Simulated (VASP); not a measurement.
CsCl (CsCl type) is relaxed at rising pressure, each step from the one before. Symmetry mostly holds the structure type, and other phases were not tried. The mesh follows the cell, and a change of mesh leaves a small step in the series.

Data:

```
CELL_PARAMETERS angstrom
      4.20901     0.00000     0.00000
      0.00000     4.20901     0.00000
      0.00000     0.00000     4.20901
ATOMIC_POSITIONS crystal
  Cs 0.00000 0.00000 0.00000
  Cl 0.50000 0.50000 0.50000
```

Calculation: PBE GGA, VASP's PBE PAW potentials (set 64) (plane waves; VASP 6.6.1). Numerical set-up: 500 eV cut-off, 6×6×6 Γ-centred mesh, Gaussian smearing of 0.050 eV, potentials Cs_sv Cl.

Unless said otherwise, spin-orbit coupling is left out, though it shifts the bands of the heavy elements here.

| P (GPa) | V (Å³/atom) | H − H(0) (eV/atom) | space group | gap on the mesh (eV) | k-mesh |
|---|---|---|---|---|---|
| 0 | 37.28 | 0.000 | Pm-3m | 4.99 | 6×6×6 |
| 5 | 30.35 | 1.036 | Pm-3m | 5.19 | 7×7×7 |
| 10 | 27.28 | 1.932 | Pm-3m | 4.93 | 7×7×7 |
| 20 | (withheld) | (withheld) | Pm-3m | 4.43 | 7×7×7 |
| 30 | 21.85 | 4.942 | Pm-3m | 3.98 | 8×8×8 |
| 45 | (withheld) | (withheld) | Pm-3m | 3.35 | 8×8×8 |

Q: Some entries are withheld; supply them.

A: 
- 20, V (Å³/atom): 23.88
- 20, H − H(0) (eV/atom): 3.519
- 45, V (Å³/atom): 19.81
- 45, H − H(0) (eV/atom): 6.886

Pressures at which the relaxation failed are left out.

The compound is CsCl in the CsCl type structure.
